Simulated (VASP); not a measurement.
# KAgCl2 (alpha-NaFeO2 type (invented)) (R-3m) in VASP: further runs

Runs on KAgCl2 (alpha-NaFeO2 type (invented)). Level: PBE. Tasks: single point, relaxation of the atoms.

Everything below comes from runs of VASP 6.6.1. Logs are shortened: lines on timing, memory, paths and dates and some standing lists are left out, and cuts for length are marked.

## Step 1: The cell of the first run

Symmetry: R-3m, No. 166, trigonal system. Conventional cell: a = 4.231 Å, b = 4.231 Å, c = 20.139 Å, α = 90.00°, β = 90.00°, γ = 120.00°. K (site symmetry -3m) has 6 Cl at 3.10 Å and 6 Ag at 4.15 Å and 6 K at 4.23 Å within 4.3 Å. Ag (site symmetry -3m) has 6 Cl at 2.84 Å within 3.7 Å. Within 3.8 Å of Cl (site symmetry 3m) lie 3 Ag at 2.84 Å and 3 K at 3.10 Å and 3 Cl at 3.78 Å.

## Step 2: Single point, PBE

The input, INCAR:

```
SYSTEM = KAgCl2
PREC     = Accurate       ! precision mode
ENCUT    = 520            ! plane-wave cutoff, eV
EDIFF    = 1E-6           ! SCF threshold, eV
ISMEAR   = 0              ! smearing method
SIGMA    = 0.02           ! smearing width, eV
LREAL    = .FALSE.        ! projectors in reciprocal space
LASPH    = .TRUE.         ! aspherical terms in the spheres
NELM     = 100            ! most SCF steps
ALGO     = Normal         ! electronic algorithm
ISIF     = 2              ! what is computed and relaxed
LWAVE    = .FALSE.        ! write WAVECAR
LCHARG   = .TRUE.         ! write CHGCAR
GGA      = PE             ! functional
LELF     = .TRUE.         ! ELF
LVHAR    = .TRUE.       
NBANDS   = 25             ! bands
```

The input, KPOINTS:

```
regular mesh
0
G
  6 6 6
  0 0 0
```

The input, POSCAR:

```
KAgCl2
1.0
    2.1154775988      1.2213715611      6.7130407590
   -2.1154775988      1.2213715611      6.7130407590
    0.0000000000     -2.4427431222      6.7130407590
K Ag Cl
1 1 2
Direct
    0.0000000000      0.0000000000      0.0000000000
    0.5000000000      0.5000000000      0.5000000000
    0.2384127620      0.2384127620      0.2384127620
    0.7615872380      0.7615872380      0.7615872380
```

Potentials or basis: VASP PAW PBE potentials, release 64 (K_sv, Ag, Cl).

Run with:

```console
> cat potpaw_PBE.64/K_sv/POTCAR potpaw_PBE.64/Ag/POTCAR potpaw_PBE.64/Cl/POTCAR > POTCAR
> mpirun -np 1 vasp_std > vasp.out
```

OUTCAR:

```text
SYSTEM = KAgCl2
   PREC = Accurate
   ENCUT = 520
   EDIFF = 1E-6
   ISMEAR = 0
   LREAL = .FALSE.
   LASPH = .TRUE.
   NELM = 100
   ISIF = 2
   GGA = PE

 ion  position               nearest neighbor table
   1  0.000  0.000  0.000-   4 3.10   3 3.10   4 3.10   4 3.10   3 3.10   3 3.10
   2  0.500  0.500  0.500-   3 2.84   4 2.84   3 2.84   3 2.84   4 2.84   4 2.84
   3  0.238  0.238  0.238-   2 2.84   2 2.84   2 2.84   1 3.10   1 3.10   1 3.10
   4  0.762  0.762  0.762-   2 2.84   2 2.84   2 2.84   1 3.10   1 3.10   1 3.10

  LATTYP: Found a trigonal (rhomboedric) cell.
 ALAT       =     7.1436622396
 COS(alpha) =     0.8246099174

  Lattice vectors:

 A1 = (   2.1154775988,   1.2213715611,   6.7130407590)
 A2 = (  -2.1154775988,   1.2213715611,   6.7130407590)
 A3 = (   0.0000000000,  -2.4427431222,   6.7130407590)

Analysis of symmetry for initial positions (statically):
=====================================================================
 Subroutine PRICEL returns:
 Original cell was already a primitive cell.

 Routine SETGRP: Setting up the symmetry group for a
 trigonal (rhombohedral) supercell.

 Subroutine GETGRP returns: Found 12 space group operations
 (whereof 12 operations were pure point group operations)
 out of a pool of 12 trial point group operations.

The static configuration has the point symmetry D_3d.

Analysis of symmetry for dynamics (positions and initial velocities):
=====================================================================
 Subroutine PRICEL returns:
 Original cell was already a primitive cell.

 Routine SETGRP: Setting up the symmetry group for a
 trigonal (rhombohedral) supercell.

 Subroutine GETGRP returns: Found 12 space group operations
 (whereof 12 operations were pure point group operations)
 out of a pool of 12 trial point group operations.

The dynamic configuration has the point symmetry D_3d.

 Subroutine INISYM returns: Found 12 space group operations
 (whereof 12 operations are pure point group operations),
 and found     1 'primitive' translations

----------------------------------------------------------------------------------------

                                     Primitive cell

  volume of cell :     104.0703

  direct lattice vectors                    reciprocal lattice vectors
     2.115477599  1.221371561  6.713040759     0.236353247  0.136458611  0.049654597
    -2.115477599  1.221371561  6.713040759    -0.236353247  0.136458611  0.049654597
     0.000000000 -2.442743122  6.713040759     0.000000000 -0.272917222  0.049654597

  length of vectors
     7.143662240  7.143662240  7.143662240     0.277397529  0.277397529  0.277397529

  position of ions in fractional coordinates (direct lattice)
     0.000000000  0.000000000  0.000000000
     0.500000000  0.500000000  0.500000000
     0.238412762  0.238412762  0.238412762
     0.761587238  0.761587238  0.761587238

  ion indices of the primitive-cell ions
   primitive index   ion index
                 1           1
                 2           2
                 3           3
                 4           4

----------------------------------------------------------------------------------------

 KPOINTS: regular mesh

Automatic generation of k-mesh.
 Grid dimensions read from file:
 generate k-points for:    6    6    6

 Generating k-lattice:

  Cartesian coordinates                     Fractional coordinates (reciprocal lattice)
     0.039392208  0.022743102  0.008275766     0.166666667  0.000000000  0.000000000
    -0.039392208  0.022743102  0.008275766     0.000000000  0.166666667  0.000000000
     0.000000000 -0.045486204  0.008275766     0.000000000  0.000000000  0.166666667

  Length of vectors
     0.046232921  0.046232921  0.046232921

  Shift w.r.t. Gamma in fractional coordinates (k-lattice)
     0.000000000  0.000000000  0.000000000

 Subroutine IBZKPT returns following result:
 ===========================================

 Found     32 irreducible k-points:

 Following reciprocal coordinates:
            Coordinates               Weight
  0.000000  0.000000  0.000000      1.000000
  0.166667  0.000000 -0.000000      6.000000
  0.333333 -0.000000 -0.000000      6.000000
  0.500000 -0.000000  0.000000      3.000000
  0.166667  0.166667 -0.000000      6.000000
  0.333333  0.166667  0.000000     12.000000
[... 16 lines left out ...]
  0.500000  0.500000  0.166667      6.000000
 -0.333333  0.500000  0.166667     12.000000
 [... further k-points ...]
   k-points           NKPTS =     32   k-points in BZ     NKDIM =     32   number of bands    NBANDS=     25
   number of dos      NEDOS =    301   number of ions     NIONS =      4
   total plane-waves  NPLWV = 157464
   dimension x,y,z NGX =    54 NGY =   54 NGZ =   54
   dimension x,y,z NGXF=   108 NGYF=  108 NGZF=  108
   ions per type =               1   1   2
   NGX,Y,Z   is equivalent  to a cutoff of  12.57, 12.57, 12.57 a.u.
   NGXF,Y,Z  is equivalent  to a cutoff of  25.13, 25.13, 25.13 a.u.
 SYSTEM =  KAgCl2
   PREC   = accura    normal or accurate (medium, high low for compatibility)
   ISTART =      0    job   : 0-new  1-cont  2-samecut
   ICHARG =      2    charge: 1-file 2-atom 10-const
   ISPIN  =      1    spin polarized calculation?
   LNONCOLLINEAR =      F non collinear calculations
   LSORBIT =      F    spin-orbit coupling
   LASPH  =      T    aspherical Exc in radial PAW
   ENCUT  =  520.0 eV  38.22 Ry    6.18 a.u.  13.28 13.28 13.28*2*pi/ulx,y,z
   NELM   =    100;   NELMIN=  2; NELMDL= -5     # of ELM steps
   EDIFF  = 0.1E-05   stopping-criterion for ELM
   LREAL  =      F    real-space projection
   EDIFFG = 0.1E-04   stopping-criterion for IOM
   NSW    =      0    number of steps for IOM
   IBRION =     -1    ionic relax: 0-MD 1-quasi-New 2-CG
   NFREE  =      0    steps in history (QN), initial steepest desc. (CG)
   ISIF   =      2    stress and relaxation
   ISYM   =      2    0-nonsym 1-usesym 2-fastsym
   POTIM  = 0.5000    time-step for ionic-motion
   TEBEG  =    0.0;   TEEND  =   0.0 temperature during run
   PSTRESS=    0.0 pullay stress
   NELECT =      34.0000    total number of electrons
   NUPDOWN=      -1.0000    fix difference up-down
   EMIN   =  10.00;   EMAX   =-10.00  energy-range for DOS
   EFERMI =   0.00;   METHOD = LEGACY
   ISMEAR =     0;   SIGMA  =   0.02  broadening in eV -4-tet -1-fermi 0-gaus
   EFERMI_NEDOS =   21; number of points for ismear=-14 and -15
   IALGO  =     38    algorithm
   IMIX   =      4    mixing-type and parameters
     AMIX     =   0.40;   BMIX     =  1.00
     AMIX_MAG =   1.60;   BMIX_MAG =  1.00
  volume/ion in A,a.u.               =      26.02       175.58
  Fermi-wavevector in a.u.,A,eV,Ry     =   1.127523  2.130710 17.297208  1.271309
  Thomas-Fermi vector in A             =   2.264210
   LORBIT       =      0    0 simple, 1 ext, 2 COOP (PROOUT), +10 PAW based schemes
   GGA     = PE    functional components
   LHFCALC =     F    Hartree Fock is set to
   AEXX    =    0.0000 exact exchange contribution
   IVDW    =     0    specifies the selected vdW correction
   LEPSILON=     F    determine dielectric tensor
   LRPA    =     F    only Hartree local field effects (RPA)
 non-spin polarized calculation
 Gauss-broadening in eV      SIGMA  =   0.02
  energy-cutoff  :      520.00
  volume of cell :      104.07
 maximum number of plane-waves:      2818
 NGX is ok and might be reduce to    54
   NGX = 27   NGY = 27   NGZ = 27

 number of electron      34.0000001 magnetization

 Free energy of the ion-electron system (eV)
  ---------------------------------------------------
  ext. energy  EPLUGINS =         0.00000000
  ---------------------------------------------------
  free energy    TOTEN  =       -12.12216645 eV

  energy without entropy =      -12.12216645  energy(sigma->0) =      -12.12216645

 E-fermi :   1.0993     XC(G=0):  -8.6066

 val. band max:        1.0116345593   @ k =   0.5000   0.5000   0.5000
 cond. band min:       3.5613019308   @ k =   0.0000   0.0000   0.0000
 fundamental gap:      2.5496673715
 Fermi energy:         1.0992696658

 k-point     1 :       0.0000    0.0000    0.0000
  band No.  band energies     occupation
      1     -27.5481      2.00000
      2     -12.8900      2.00000
      3     -12.7590      2.00000
      4     -11.0137      2.00000
      5     -11.0137      2.00000
      6     -10.8244      2.00000
[... 17 lines left out ...]
     24       9.5623      0.00000
     25      10.0784      0.00000

 k-point     2 :       0.1667    0.0000   -0.0000
  band No.  band energies     occupation
      1     -27.5449      2.00000
      2     -12.8691      2.00000
      3     -12.7227      2.00000
      4     -11.0243      2.00000
      5     -11.0193      2.00000
      6     -10.8682      2.00000
[... 17 lines left out ...]
     24       9.9397      0.00000
     25      10.1775      0.00000

 k-point     3 :       0.3333   -0.0000   -0.0000
  band No.  band energies     occupation
      1     -27.5384      2.00000
      2     -12.8028      2.00000
      3     -12.6758      2.00000
      4     -11.0455      2.00000
      5     -11.0450      2.00000
      6     -10.9334      2.00000
[... 17 lines left out ...]
     24      10.2465      0.00000
     25      10.3447      0.00000

 k-point     4 :       0.5000   -0.0000    0.0000
  band No.  band energies     occupation
      1     -27.5352      2.00000
      2     -12.7685      2.00000
      3     -12.6522      2.00000
      4     -11.0779      2.00000
      5     -11.0560      2.00000
      6     -10.9451      2.00000
[... 17 lines left out ...]
     24      10.1530      0.00000
     25      10.1727      0.00000
[... 477 lines left out ...]
 k-point    22 :      -0.1667    0.3333    0.1667
  band No.  band energies     occupation
      1     -27.5352      2.00000
      2     -12.7826      2.00000
      3     -12.6361      2.00000
      4     -11.0700      2.00000
      5     -11.0389      2.00000
      6     -10.9731      2.00000
[... 17 lines left out ...]
     24      10.3567      0.00000
     25      10.7507      0.00000

 k-point    23 :       0.5000    0.5000    0.1667
  band No.  band energies     occupation
      1     -27.5384      2.00000
      2     -12.8224      2.00000
      3     -12.6570      2.00000
      4     -11.0455      2.00000
      5     -11.0410      2.00000
      6     -10.9342      2.00000
[... 17 lines left out ...]
     24      10.0664      0.00000
     25      10.1275      0.00000

 k-point    24 :      -0.3333    0.5000    0.1667
  band No.  band energies     occupation
      1     -27.5352      2.00000
      2     -12.7592      2.00000
      3     -12.6643      2.00000
      4     -11.0715      2.00000
      5     -11.0353      2.00000
      6     -10.9683      2.00000
[... 17 lines left out ...]
     24      10.0962      0.00000
     25      10.8493      0.00000

 [... further k-points ...]

------------------------ aborting loop because EDIFF is reached ----------------------------------------

  FORCE on cell =-STRESS in cart. coord.  units (eV):
  Direction    XX          YY          ZZ          XY          YZ          ZX
  --------------------------------------------------------------------------------------
  -------------------------------------------------------------------------------------
  Total        0.2941120      0.2941120      0.2486809      0.0000000     -0.0000000      0.0000000
  in kB        4.5278968      4.5278968      3.8284790      0.0000000     -0.0000000      0.0000000
  external PRESSURE =       4.2947575 kB  Pullay stress =       0.0000000 kB

 VOLUME and BASIS-vectors are now :
 -----------------------------------------------------------------------------
  energy-cutoff  :      520.00
  volume of cell :      104.07
      direct lattice vectors                 reciprocal lattice vectors
     2.115477599  1.221371561  6.713040759     0.236353247  0.136458611  0.049654597
    -2.115477599  1.221371561  6.713040759    -0.236353247  0.136458611  0.049654597
     0.000000000 -2.442743122  6.713040759     0.000000000 -0.272917222  0.049654597

 POSITION                                       TOTAL-FORCE (eV/Angst)
 -----------------------------------------------------------------------------------
      0.00000      0.00000      0.00000        -0.000000      0.000000      0.000000
      0.00000      0.00000     10.06956         0.000000      0.000000      0.000000
      0.00000      0.00000      4.80142         0.000000     -0.000000     -0.015553
      0.00000      0.00000     15.33770         0.000000      0.000000      0.015553
 -----------------------------------------------------------------------------------
    total drift:                               -0.000000     -0.000000      0.000000

  FREE ENERGIE OF THE ION-ELECTRON SYSTEM (eV)
  ---------------------------------------------------
  free  energy   TOTEN  =       -12.1221664508 eV

  energy  without entropy=      -12.1221664508  energy(sigma->0) =      -12.12216645
```

It took 1.8 min on 1 thread of Intel Xeon 6975P-C (Granite Rapids), shared host; peak memory 0.43 GiB.

Results:

```
Free energy            : -12.1222 eV
Pressure               : 0.4 GPa
Largest force          : 0.016 eV/Å
Band gap on the k mesh : 2.55 eV (least direct gap 2.66 eV)
```

Forces in eV/Å, atoms in the order of the input:
```
K    0.000  0.000  0.000
Ag   0.000  0.000  0.000
Cl   0.000  0.000 -0.016
Cl   0.000  0.000  0.016
```

Levels at points of the mesh, in eV from the valence-band top:
| k point | band 13 | band 14 | band 15 | band 16 | band 17 | band 18 | band 19 | band 20 | band 21 | band 22 |
| --- | --- | --- | --- | --- | --- | --- | --- | --- | --- | --- |
| (0.00, 0.00, 0.00) | -1.50 | -1.32 | -1.23 | -0.11 | -0.11 | 2.55 | 5.37 | 6.67 | 7.86 | 7.86 |
| (0.50, 0.00, 0.00) | -1.52 | -1.38 | -1.27 | -0.31 | -0.08 | 4.66 | 5.59 | 6.86 | 7.90 | 8.65 |
| (0.50, 0.50, 0.00) | -1.55 | -1.38 | -1.29 | -0.30 | -0.13 | 4.42 | 5.73 | 5.95 | 8.41 | 8.83 |
| (0.50, 0.50, 0.50) | -1.54 | -1.54 | -1.20 | 0.00 | 0.00 | 3.52 | 4.74 | 6.19 | 7.53 | 7.53 |

(Continued in part 2 of 2.)
